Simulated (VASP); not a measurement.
# Mo3PdN (Pm-3m) in VASP: further runs

The runs below take Mo3PdN through single point, relaxation of cell and atoms, with PBEsol.

Everything below comes from runs of VASP 6.6.1. Logs are shortened: lines on timing, memory, paths and dates and some standing lists are left out, and cuts for length are marked.

## Step 1: The cell of the first run

Symmetry: Pm-3m, No. 221, cubic system. The conventional cell has a = 4.057 Å, b = 4.057 Å, c = 4.057 Å, α = 90.00°, β = 90.00°, γ = 90.00°. Pd (site symmetry m-3m) has 12 Mo at 2.87 Å and 8 N at 3.51 Å within 3.8 Å. N (site symmetry m-3m) has 6 Mo at 2.03 Å within 2.7 Å. Within 2.7 Å of Mo (site symmetry 4/mmm) lie 2 N at 2.03 Å.

## Step 2: Single point, PBEsol

Contents of INCAR:

```
SYSTEM = Mo3PdN
PREC = Accurate
ENCUT = 520
EDIFF = 1E-6
ISMEAR = 0
SIGMA = 0.05
LREAL = .False.
LASPH = .True.
NELM = 100
ALGO = Normal
ISIF = 2
LWAVE = .False.
LCHARG = .False.
GGA = PS
NBANDS = 36
```

Contents of KPOINTS:

```
Automatic mesh
0
Gamma
  6 6 6
  0 0 0
```

Contents of POSCAR:

```
Mo3PdN
1.0
    4.0568839276      0.0000000000      0.0000000000
    0.0000000000      4.0568839276      0.0000000000
    0.0000000000      0.0000000000      4.0568839276
Pd N Mo
1 1 3
Direct
    0.0000000000      0.0000000000      0.0000000000
    0.5000000000      0.5000000000      0.5000000000
    0.5000000000      0.5000000000      0.0000000000
    0.0000000000      0.5000000000      0.5000000000
    0.5000000000      0.0000000000      0.5000000000
```

Potentials or basis: VASP PAW PBE potentials, release 64 (Pd, N, Mo_sv).

On the command line:

```bash
> cat potpaw_PBE.64/Pd/POTCAR potpaw_PBE.64/N/POTCAR potpaw_PBE.64/Mo_sv/POTCAR > POTCAR
> mpirun -np 1 vasp_std > vasp.out
```

OUTCAR:

```text
SYSTEM = Mo3PdN
   PREC = Accurate
   ENCUT = 520
   EDIFF = 1E-6
   ISMEAR = 0
   LREAL = .False.
   LASPH = .True.
   NELM = 100
   ISIF = 2
   GGA = PS

 ion  position               nearest neighbor table
   1  0.000  0.000  0.000-   3 2.87   4 2.87   5 2.87   4 2.87   5 2.87   3 2.87   4 2.87   4 2.87
                             3 2.87   5 2.87   5 2.87   3 2.87
   2  0.500  0.500  0.500-   3 2.03   4 2.03   5 2.03   3 2.03   5 2.03   4 2.03
   3  0.500  0.500  0.000-   2 2.03   2 2.03   4 2.87   5 2.87   1 2.87   4 2.87   5 2.87   1 2.87
                             5 2.87   5 2.87   1 2.87   4 2.87   4 2.87   1 2.87
   4  0.000  0.500  0.500-   2 2.03   2 2.03   3 2.87   5 2.87   1 2.87   3 2.87   1 2.87   5 2.87
                             1 2.87   1 2.87   3 2.87   5 2.87   3 2.87   5 2.87
   5  0.500  0.000  0.500-   2 2.03   2 2.03   3 2.87   4 2.87   1 2.87   3 2.87   1 2.87   3 2.87
                             4 2.87   3 2.87   1 2.87   4 2.87   1 2.87   4 2.87

  LATTYP: Found a simple cubic cell.
 ALAT       =     4.0568839276

  Lattice vectors:

 A1 = (   4.0568839276,   0.0000000000,   0.0000000000)
 A2 = (   0.0000000000,   4.0568839276,   0.0000000000)
 A3 = (   0.0000000000,   0.0000000000,   4.0568839276)

Analysis of symmetry for initial positions (statically):
=====================================================================
 Subroutine PRICEL returns:
 Original cell was already a primitive cell.

 Routine SETGRP: Setting up the symmetry group for a
 simple cubic supercell.

 Subroutine GETGRP returns: Found 48 space group operations
 (whereof 48 operations were pure point group operations)
 out of a pool of 48 trial point group operations.

The static configuration has the point symmetry O_h .

Analysis of symmetry for dynamics (positions and initial velocities):
=====================================================================
 Subroutine PRICEL returns:
 Original cell was already a primitive cell.

 Routine SETGRP: Setting up the symmetry group for a
 simple cubic supercell.

 Subroutine GETGRP returns: Found 48 space group operations
 (whereof 48 operations were pure point group operations)
 out of a pool of 48 trial point group operations.

The dynamic configuration has the point symmetry O_h .

 Subroutine INISYM returns: Found 48 space group operations
 (whereof 48 operations are pure point group operations),
 and found     1 'primitive' translations

----------------------------------------------------------------------------------------

                                     Primitive cell

  volume of cell :      66.7694

  direct lattice vectors                    reciprocal lattice vectors
     4.056883928  0.000000000  0.000000000     0.246494605  0.000000000  0.000000000
     0.000000000  4.056883928  0.000000000     0.000000000  0.246494605  0.000000000
     0.000000000  0.000000000  4.056883928     0.000000000  0.000000000  0.246494605

  length of vectors
     4.056883928  4.056883928  4.056883928     0.246494605  0.246494605  0.246494605

  position of ions in fractional coordinates (direct lattice)
     0.000000000  0.000000000  0.000000000
     0.500000000  0.500000000  0.500000000
     0.500000000  0.500000000  0.000000000
     0.000000000  0.500000000  0.500000000
     0.500000000  0.000000000  0.500000000

  ion indices of the primitive-cell ions
   primitive index   ion index
                 1           1
                 2           2
                 3           3
                 4           4
                 5           5

----------------------------------------------------------------------------------------

 KPOINTS: Automatic mesh

Automatic generation of k-mesh.
 Grid dimensions read from file:
 generate k-points for:    6    6    6

 Generating k-lattice:

  Cartesian coordinates                     Fractional coordinates (reciprocal lattice)
     0.041082434  0.000000000  0.000000000     0.166666667  0.000000000  0.000000000
     0.000000000  0.041082434  0.000000000     0.000000000  0.166666667  0.000000000
     0.000000000  0.000000000  0.041082434     0.000000000  0.000000000  0.166666667

  Length of vectors
     0.041082434  0.041082434  0.041082434

  Shift w.r.t. Gamma in fractional coordinates (k-lattice)
     0.000000000  0.000000000  0.000000000

 Subroutine IBZKPT returns following result:
 ===========================================

 Found     20 irreducible k-points:

 Following reciprocal coordinates:
            Coordinates               Weight
  0.000000  0.000000  0.000000      1.000000
  0.166667  0.000000  0.000000      6.000000
  0.333333  0.000000  0.000000      6.000000
  0.500000  0.000000  0.000000      3.000000
  0.166667  0.166667  0.000000     12.000000
  0.333333  0.166667  0.000000     24.000000
[... 12 lines left out ...]
  0.500000  0.500000  0.333333      6.000000
  0.500000  0.500000  0.500000      1.000000
   k-points           NKPTS =     20   k-points in BZ     NKDIM =     20   number of bands    NBANDS=     36
   number of dos      NEDOS =    301   number of ions     NIONS =      5
   total plane-waves  NPLWV =  27000
   dimension x,y,z NGX =    30 NGY =   30 NGZ =   30
   dimension x,y,z NGXF=    60 NGYF=   60 NGZF=   60
   ions per type =               1   1   3
   NGX,Y,Z   is equivalent  to a cutoff of  12.29, 12.29, 12.29 a.u.
   NGXF,Y,Z  is equivalent  to a cutoff of  24.59, 24.59, 24.59 a.u.
 SYSTEM =  Mo3PdN
   PREC   = accura    normal or accurate (medium, high low for compatibility)
   ISTART =      0    job   : 0-new  1-cont  2-samecut
   ICHARG =      2    charge: 1-file 2-atom 10-const
   ISPIN  =      1    spin polarized calculation?
   LNONCOLLINEAR =      F non collinear calculations
   LSORBIT =      F    spin-orbit coupling
   LASPH  =      T    aspherical Exc in radial PAW
   ENCUT  =  520.0 eV  38.22 Ry    6.18 a.u.   7.54  7.54  7.54*2*pi/ulx,y,z
   NELM   =    100;   NELMIN=  2; NELMDL= -5     # of ELM steps
   EDIFF  = 0.1E-05   stopping-criterion for ELM
   LREAL  =      F    real-space projection
   EDIFFG = 0.1E-04   stopping-criterion for IOM
   NSW    =      0    number of steps for IOM
   IBRION =     -1    ionic relax: 0-MD 1-quasi-New 2-CG
   NFREE  =      0    steps in history (QN), initial steepest desc. (CG)
   ISIF   =      2    stress and relaxation
   ISYM   =      2    0-nonsym 1-usesym 2-fastsym
   POTIM  = 0.5000    time-step for ionic-motion
   TEBEG  =    0.0;   TEEND  =   0.0 temperature during run
   PSTRESS=    0.0 pullay stress
   NELECT =      57.0000    total number of electrons
   NUPDOWN=      -1.0000    fix difference up-down
   EMIN   =  10.00;   EMAX   =-10.00  energy-range for DOS
   EFERMI =   0.00;   METHOD = LEGACY
   ISMEAR =     0;   SIGMA  =   0.05  broadening in eV -4-tet -1-fermi 0-gaus
   EFERMI_NEDOS =   21; number of points for ismear=-14 and -15
   IALGO  =     38    algorithm
   IMIX   =      4    mixing-type and parameters
     AMIX     =   0.40;   BMIX     =  1.00
     AMIX_MAG =   1.60;   BMIX_MAG =  1.00
  volume/ion in A,a.u.               =      13.35        90.12
  Fermi-wavevector in a.u.,A,eV,Ry     =   1.553009  2.934761 32.815018  2.411836
  Thomas-Fermi vector in A             =   2.657301
   LORBIT       =      0    0 simple, 1 ext, 2 COOP (PROOUT), +10 PAW based schemes
   GGA     = PS    functional components
   LHFCALC =     F    Hartree Fock is set to
   AEXX    =    0.0000 exact exchange contribution
   IVDW    =     0    specifies the selected vdW correction
   LEPSILON=     F    determine dielectric tensor
   LRPA    =     F    only Hartree local field effects (RPA)
 non-spin polarized calculation
 Gauss-broadening in eV      SIGMA  =   0.05
  energy-cutoff  :      520.00
  volume of cell :       66.77
 maximum number of plane-waves:      1856
   NGX = 15   NGY = 15   NGZ = 15

 number of electron      56.9999991 magnetization

 Free energy of the ion-electron system (eV)
  ---------------------------------------------------
  ext. energy  EPLUGINS =         0.00000000
  ---------------------------------------------------
  free energy    TOTEN  =       -51.09528175 eV

  energy without entropy =      -51.08868621  energy(sigma->0) =      -51.09198398

 E-fermi :  11.8306     XC(G=0): -13.5324

 val. band max:       11.8181540972   @ k =   0.5000   0.3333   0.3333
 cond. band min:      11.8590855138   @ k =   0.3333   0.3333   0.3333
 fundamental gap:      0.0409314166
 Fermi energy:        11.8305756742

 k-point     1 :       0.0000    0.0000    0.0000
  band No.  band energies     occupation
      1     -49.3955      2.00000
      2     -49.1864      2.00000
      3     -49.1864      2.00000
      4     -24.0057      2.00000
      5     -24.0057      2.00000
      6     -24.0057      2.00000
[... 28 lines left out ...]
     35      15.4426      0.00000
     36      15.4426      0.00000

 k-point     2 :       0.1667    0.0000    0.0000
  band No.  band energies     occupation
      1     -49.3831      2.00000
      2     -49.1988      2.00000
      3     -49.1863      2.00000
      4     -23.9809      2.00000
      5     -23.9809      2.00000
      6     -23.9697      2.00000
[... 28 lines left out ...]
     35      14.8426      0.00000
     36      15.4446      0.00000

 k-point     3 :       0.3333    0.0000    0.0000
  band No.  band energies     occupation
      1     -49.3513      2.00000
      2     -49.2304      2.00000
      3     -49.1861      2.00000
      4     -23.9256      2.00000
      5     -23.9256      2.00000
      6     -23.8775      2.00000
[... 28 lines left out ...]
     35      13.9868      0.00000
     36      15.4465      0.00000
[... 586 lines left out ...]
 k-point    19 :       0.5000    0.5000    0.3333
  band No.  band energies     occupation
      1     -49.2550      2.00000
      2     -49.2547      2.00000
      3     -49.2547      2.00000
      4     -24.6250      2.00000
      5     -23.6239      2.00000
      6     -23.5774      2.00000
[... 28 lines left out ...]
     35      15.4362      0.00000
     36      15.4362      0.00000

 k-point    20 :       0.5000    0.5000    0.5000
  band No.  band energies     occupation
      1     -49.2546      2.00000
      2     -49.2546      2.00000
      3     -49.2546      2.00000
      4     -24.7031      2.00000
      5     -23.6221      2.00000
      6     -23.6221      2.00000
[... 28 lines left out ...]
     35      14.9977      0.00000
     36      14.9977      0.00000

------------------------ aborting loop because EDIFF is reached ----------------------------------------

  FORCE on cell =-STRESS in cart. coord.  units (eV):
  Direction    XX          YY          ZZ          XY          YZ          ZX
  --------------------------------------------------------------------------------------
  -------------------------------------------------------------------------------------
  Total        0.1527464      0.1527464      0.1527464      0.0000000     -0.0000000      0.0000000
  in kB        3.6652523      3.6652523      3.6652523      0.0000000     -0.0000000      0.0000000
  external PRESSURE =       3.6652523 kB  Pullay stress =       0.0000000 kB

 VOLUME and BASIS-vectors are now :
 -----------------------------------------------------------------------------
  energy-cutoff  :      520.00
  volume of cell :       66.77
      direct lattice vectors                 reciprocal lattice vectors
     4.056883928  0.000000000  0.000000000     0.246494605  0.000000000  0.000000000
     0.000000000  4.056883928  0.000000000     0.000000000  0.246494605  0.000000000
     0.000000000  0.000000000  4.056883928     0.000000000  0.000000000  0.246494605

 POSITION                                       TOTAL-FORCE (eV/Angst)
 -----------------------------------------------------------------------------------
      0.00000      0.00000      0.00000         0.000000      0.000000      0.000000
      2.02844      2.02844      2.02844         0.000000      0.000000      0.000000
      2.02844      2.02844      0.00000         0.000000      0.000000      0.000000
      0.00000      2.02844      2.02844         0.000000      0.000000      0.000000
      2.02844      0.00000      2.02844         0.000000      0.000000      0.000000
 -----------------------------------------------------------------------------------
    total drift:                                0.000000      0.000000     -0.000000

  FREE ENERGIE OF THE ION-ELECTRON SYSTEM (eV)
  ---------------------------------------------------
  free  energy   TOTEN  =       -51.0952817502 eV

  energy  without entropy=      -51.0886862121  energy(sigma->0) =      -51.09198398
```

Wall time 19 s (1 thread of Intel Xeon 6975P-C (Granite Rapids), shared host); peak memory 0.19 GiB.

Results:

- Free energy: -51.0953 eV
- Pressure: 0.4 GPa
- Band gap on the k mesh: zero (an odd number of electrons rules out a gap without spin polarisation)

Levels at points of the mesh, in eV from the Fermi level:
| k point | band 26 | band 27 | band 28 | band 29 | band 30 | band 31 |
| --- | --- | --- | --- | --- | --- | --- |
| (0.00, 0.00, 0.00) | -0.44 | -0.44 | 1.37 | 1.37 | 1.82 | 1.82 |
| (0.50, 0.00, 0.00) | -2.36 | -0.42 | 0.27 | 0.49 | 0.49 | 0.76 |
| (0.50, 0.50, 0.00) | -1.39 | -1.39 | -0.68 | -0.68 | 0.18 | 0.82 |
| (0.50, 0.50, 0.50) | 0.39 | 0.39 | 0.39 | 0.56 | 0.56 | 0.56 |

Caveat: the PAW data sets were made with another functional, which shifts forces and pressure a little.

## Step 3: Relaxation of cell and atoms, PBEsol

This run uses another cell than the first one, of 12.51 Å³/atom.

Contents of INCAR:

```
SYSTEM = Mo3PdN
PREC     = Accurate       ! precision mode
ENCUT    = 600            ! plane-wave cutoff, eV
EDIFF    = 1E-6           ! SCF threshold, eV
ISMEAR   = 0              ! smearing method
SIGMA    = 0.05           ! smearing width, eV
LREAL    = .False.        ! projectors in reciprocal space
LASPH    = .True.         ! aspherical terms in the spheres
NELM     = 80             ! most SCF steps
ALGO     = Normal         ! electronic algorithm
ISIF     = 3              ! what is computed and relaxed
LWAVE    = .False.        ! write WAVECAR
LCHARG   = .False.        ! write CHGCAR
GGA      = PS             ! functional
IBRION   = 2              ! ionic algorithm
NSW      = 50             ! ionic steps
EDIFFG   = -0.01          ! ionic threshold
```

KPOINTS is that of step 2.

Changes to POSCAR since step 2:

```diff
@@ -2,5 +2,5 @@
 1.0
-    4.0568839276      0.0000000000      0.0000000000
-    0.0000000000      4.0568839276      0.0000000000
-    0.0000000000      0.0000000000      4.0568839276
+    3.9700000000      0.0000000000      0.0000000000
+    0.0000000000      3.9700000000      0.0000000000
+    0.0000000000      0.0000000000      3.9700000000
 Pd N Mo
```

Potentials or basis: VASP PAW PBE potentials, release 64 (Pd, N, Mo_sv).

On the command line:

```bash
> cat potpaw_PBE.64/Pd/POTCAR potpaw_PBE.64/N/POTCAR potpaw_PBE.64/Mo_sv/POTCAR > POTCAR
> mpirun -np 1 vasp_std > vasp.out
```

Wall time 2 min (1 thread of Intel Xeon 6975P-C (Granite Rapids), shared host); peak memory 0.21 GiB.

It converged, with:

* Free energy: -51.0921 eV
* Relaxed volume: 13.36 Å³/atom
* Relaxed cell: a = 4.058 Å, b = 4.058 Å, c = 4.058 Å, α = 90.00°, β = 90.00°, γ = 90.00°
* Space group after relaxing (to 0.1 Å): Pm-3m (No. 221)
* Energy gained by relaxing: 55.4 meV/atom
* Ionic steps: 16
* Pressure after relaxing: 0.1 GPa
* Band gap on the k mesh: zero (an odd number of electrons rules out a gap without spin polarisation)

The path:
```
step  energy change (eV)  largest force (eV/Å)  pressure (GPa)  volume (Å³)
   1              0.0000                0.0000           22.13        62.57
   2              1.3012                0.0000          -33.67        79.56
   3             -0.2756                0.0000           -1.30        67.13
   4             -0.2768                0.0000           -0.12        66.86
   5             -0.2768                0.0000            0.26        66.77
   6             -0.2768                0.0000            0.27        66.77
   7             -0.2768                0.0000            0.27        66.78
   8             -0.2768                0.0000            0.22        66.78
   9             -0.2768                0.0000            0.22        66.78
  10             -0.2768                0.0000            0.22        66.78
  11             -0.2768                0.0000            0.22        66.78
  12             -0.2768                0.0000            0.23        66.78
  13             -0.2768                0.0000            0.23        66.78
  14             -0.2768                0.0000            0.22        66.79
  15             -0.2768                0.0000            0.20        66.79
  16             -0.2768                0.0000            0.10        66.81
```

Final structure:
```
CELL_PARAMETERS angstrom
4.05767 0.00000 0.00000
0.00000 4.05767 0.00000
0.00000 0.00000 4.05767
ATOMIC_POSITIONS crystal
Pd 0.00000 0.00000 0.00000
N 0.50000 0.50000 0.50000
Mo 0.50000 0.50000 0.00000
Mo 0.00000 0.50000 0.50000
Mo 0.50000 0.00000 0.50000
```

Levels at points of the mesh, in eV from the Fermi level:
```tsv
k point	band 26	band 27	band 28	band 29	band 30	band 31
(0.00, 0.00, 0.00)	-0.44	-0.44	1.37	1.37	1.82	1.82
(0.50, 0.00, 0.00)	-2.36	-0.42	0.27	0.49	0.49	0.76
(0.50, 0.50, 0.00)	-1.39	-1.39	-0.68	-0.68	0.18	0.82
(0.50, 0.50, 0.50)	0.39	0.39	0.39	0.56	0.56	0.56
```

Caveat: the PAW data sets were made with another functional, which shifts forces and pressure a little.

The gap in the log of VASP goes by the Fermi energy; the results here count the filled bands.